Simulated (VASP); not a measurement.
Method: LDA (Ceperley-Alder, Perdew-Zunger), VASP's LDA PAW potentials (set 64) (plane waves; VASP).

Input for VASP

INCAR:
```
! general
SYSTEM  = GaAs
PREC    = Accurate
ENCUT   = 400
LREAL   = F
LASPH   = T

! electronic loop
EDIFF   = 1E-8
NELM    = 100
ALGO    = Normal
LMAXMIX = 4

! smearing
ISMEAR  = 0
SIGMA   = 0.05

! ions
IBRION  = 1
NSW     = 30
ISIF    = 2
EDIFFG  = -0.001

! output
LWAVE   = F
LCHARG  = F
```

**POSCAR**
```
GaAs
1
    0.0000000000     2.7840090264     2.7840090264
    2.7840090264     0.0000000000     2.7840090264
    2.7840090264     2.7840090264     0.0000000000
Ga As
1 1
Direct
  0.0000000000   0.0000000000   0.0000000000
  0.2500000000   0.2500000000   0.2500000000
```

**KPOINTS**
```
K-points
0
G
 7 7 7
0 0 0
```

POTCAR, in this order: Ga_d As (LDA.64 set). Program: vasp_std.

Output

### OSZICAR
```
       N       E                     dE             d eps       ncg     rms          rms(c)
DAV:   1     0.717285071830E+02    0.71729E+02   -0.81699E+03   520   0.165E+03
DAV:   2    -0.465757995503E+01   -0.76386E+02   -0.74216E+02   580   0.291E+02
DAV:   3    -0.979021985928E+01   -0.51326E+01   -0.51150E+01   650   0.693E+01
DAV:   4    -0.986811460091E+01   -0.77895E-01   -0.77881E-01   600   0.950E+00
DAV:   5    -0.986918980275E+01   -0.10752E-02   -0.10750E-02   665   0.887E-01    0.316E+00
DAV:   6    -0.967328313291E+01    0.19591E+00   -0.27560E-01   784   0.105E+01    0.186E+00
DAV:   7    -0.962745039958E+01    0.45833E-01   -0.82495E-02   654   0.237E+00    0.528E-01
DAV:   8    -0.962435924142E+01    0.30912E-02   -0.10152E-02   605   0.133E+00    0.116E-01
DAV:   9    -0.962431704256E+01    0.42199E-04   -0.81231E-04   635   0.342E-01    0.435E-02
DAV:  10    -0.962431935427E+01   -0.23117E-05   -0.44267E-05   702   0.931E-02    0.230E-02
DAV:  11    -0.962432422211E+01   -0.48678E-05   -0.75229E-06   580   0.443E-02    0.230E-03
DAV:  12    -0.962432410224E+01    0.11987E-06   -0.55388E-07   679   0.114E-02    0.141E-03
DAV:  13    -0.962432410543E+01   -0.31860E-08   -0.72130E-08   618   0.252E-03
   1 F= -.96243241E+01 E0= -.96243241E+01  d E =-.962432E+01
```

File OUTCAR:
```
------------------------ aborting loop because EDIFF is reached ----------------------------------------
  FORCE on cell =-STRESS in cart. coord.  units (eV):
  Direction    XX          YY          ZZ          XY          YZ          ZX
  --------------------------------------------------------------------------------------
  Total        0.4256758      0.4256758      0.4256758     -0.0000000      0.0000000     -0.0000000
  in kB       15.8032939     15.8032939     15.8032939     -0.0000000      0.0000000     -0.0000000
  external PRESSURE =      15.8032939 kB  Pullay stress =       0.0000000 kB
  volume of cell :       43.16
      direct lattice vectors                 reciprocal lattice vectors
     0.000000000  2.784009026  2.784009026    -0.179597119  0.179597119  0.179597119
     2.784009026  0.000000000  2.784009026     0.179597119 -0.179597119  0.179597119
     2.784009026  2.784009026  0.000000000     0.179597119  0.179597119 -0.179597119
  FREE ENERGIE OF THE ION-ELECTRON SYSTEM (eV)
  ---------------------------------------------------
  free  energy   TOTEN  =        -9.6243241054 eV

  energy  without entropy=       -9.6243241054  energy(sigma->0) =       -9.62432411

 reached required accuracy - stopping structural energy minimisation
```
(Selected blocks of OUTCAR.)

The compound is GaAs in the zinc blende structure. This cell is one point of a volume scan, at 0.98 of the reference volume.
